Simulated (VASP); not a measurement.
```yaml
crystal:
  lattice:
    - [0.00000, 2.29540, 2.29540]
    - [2.29540, 0.00000, 2.29540]
    - [2.29540, 2.29540, 0.00000]
  atoms:
    - { symbol: Li, position: [0.25000, 0.25000, 0.25000] }
    - { symbol: Li, position: [0.75000, 0.75000, 0.75000] }
    - { symbol: O, position: [0.00000, 0.00000, 0.00000] }
```

All values below come from PBEsol GGA, VASP's PBE PAW potentials (set 64) (plane waves; VASP). Settings: 600 eV cut-off, 12×12×12 Γ-centred mesh, Gaussian smearing of 0.050 eV, potentials Li_sv O.

Each row applies one change to this cell, which was relaxed at other settings and keeps the small stress of the first row; at a fixed cut-off the stress holds a Pulay part, so it need not integrate to ΔE exactly. Stress is in GPa, positive when the cell is compressed; gaps are those on the k-mesh, and 0.00 means metallic.

```tsv
change	ΔE (meV/atom)	σxx	σyy	σzz	largest shear component, with its sign (GPa)	largest force (eV/Å)	gap (eV)
none	0.0	-0.56	-0.56	-0.56	0.00	0.000	4.85
isotropic strain of +0.5 %	0.4	-1.77	-1.77	-1.77	0.00	0.000	4.83
isotropic strain of -0.5 %	0.5	0.72	0.72	0.72	0.00	0.000	4.88
isotropic strain of +1.0 %	1.7	-2.90	-2.90	-2.90	0.00	0.000	4.80
isotropic strain of -1.0 %	___	___	___	___	___	___	___
isotropic strain of +1.5 %	3.9	-3.96	-3.96	-3.96	0.00	0.000	4.77
isotropic strain of -1.5 %	4.6	3.55	3.55	3.55	0.00	0.000	4.93
isotropic strain of +2.0 %	7.0	-4.95	-4.95	-4.95	0.00	0.000	4.74
isotropic strain of -2.0 %	8.3	5.10	5.10	5.10	0.00	0.000	4.96
isotropic strain of +2.5 %	___	___	___	___	___	___	___
isotropic strain of -2.5 %	13.0	6.75	6.75	6.75	0.00	0.000	4.99
isotropic strain of +3.0 %	15.4	-6.74	-6.74	-6.74	0.00	0.000	4.67
isotropic strain of -3.0 %	19.0	8.51	8.51	8.51	0.00	0.000	5.01
```

**Question.** Complete the blanks.

**Answer.** 
- isotropic strain of -1.0 %, ΔE (meV/atom): 2.1
- isotropic strain of -1.0 %, σxx: 2.09
- isotropic strain of -1.0 %, σyy: 2.09
- isotropic strain of -1.0 %, σzz: 2.09
- isotropic strain of -1.0 %, largest shear component, with its sign (GPa): 0.00
- isotropic strain of -1.0 %, largest force (eV/Å): 0.000
- isotropic strain of -1.0 %, gap (eV): 4.91
- isotropic strain of +2.5 %, ΔE (meV/atom): 10.8
- isotropic strain of +2.5 %, σxx: -5.88
- isotropic strain of +2.5 %, σyy: -5.88
- isotropic strain of +2.5 %, σzz: -5.88
- isotropic strain of +2.5 %, largest shear component, with its sign (GPa): 0.00
- isotropic strain of +2.5 %, largest force (eV/Å): 0.000
- isotropic strain of +2.5 %, gap (eV): 4.72

Failed runs are left out, and for metals the shear rows, which the mesh's noise covers.

The compound is Li2O in the antifluorite structure.
